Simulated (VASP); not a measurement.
Runs of VASP 6.6.1 on Cu5C2. The cell holds a slab with vacuum, 7 atoms: a = 2.556 Å, b = 2.556 Å, c = 24.248 Å, α = 90.00°, β = 90.00°, γ = 120.00°. The cell was built by a generator and needn't be a form met in nature.

```tsv
level	gap on the mesh (eV)	largest force (eV/Å)
vdW-DF2	none	0.48
rev-vdW-DF2	none	(b)
optB86b-vdW	none	(a)
vdW-DF	none	0.30
optB88-vdW	none	0.17
```

Alike in all rows: task single point; potentials or basis VASP PAW PBE potentials, release 64 (Cu, C); no spin polarisation; cell as given; k mesh 12 × 12 × 1; cutoff (eV) 520; smearing fermi-dirac 0.05 eV.

Question: Estimate the missing entries.

Answer: (a) 0.22; (b) 0.21.

Caveats: the PAW data sets were made with another functional, which shifts forces and pressure a little.

A gap of «none» marks a metal or a gap under the smearing width.

Time and hardware: 5 timed runs behind this (inputs of 7 atoms) needed 4.4 to 5.1 min of wall time each (median 4.6 min), on one MPI rank of Intel Xeon 6975P-C (Granite Rapids). The hosts were shared, so the times are rough.
